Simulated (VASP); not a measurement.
Consider the following.

```
MgSe
1.0
    0.00000     2.69160     2.69160
    2.69160     0.00000     2.69160
    2.69160     2.69160     0.00000
Mg Se
1 1
Direct
  0.00000   0.00000   0.00000
  0.50000   0.50000   0.50000
```

Method: LDA (Ceperley-Alder, Perdew-Zunger) with spin-orbit coupling, VASP's LDA PAW potentials (set 64) (plane waves; VASP). Settings: 400 eV cut-off, 8×8×8 Γ-centred mesh, Gaussian smearing of 0.050 eV, potentials Mg Se.

Question: The job: MgSe (rock salt), 2 atoms, LDA+SOC, static run, 400 eV, 8×8×8 Γ-centred mesh, then bands along six high-symmetry lines with 8 k-points each. Roughly how much core time does it take on a busy server core?

Answer: About 40 core-seconds (one run on a shared machine, a rough figure). It had 29 irreducible k-points, 16 bands, up to 1450 plane-wave coefficients per band (both spinor components) and 12 electronic steps.

The compound is MgSe in the rock salt structure. It was relaxed first.
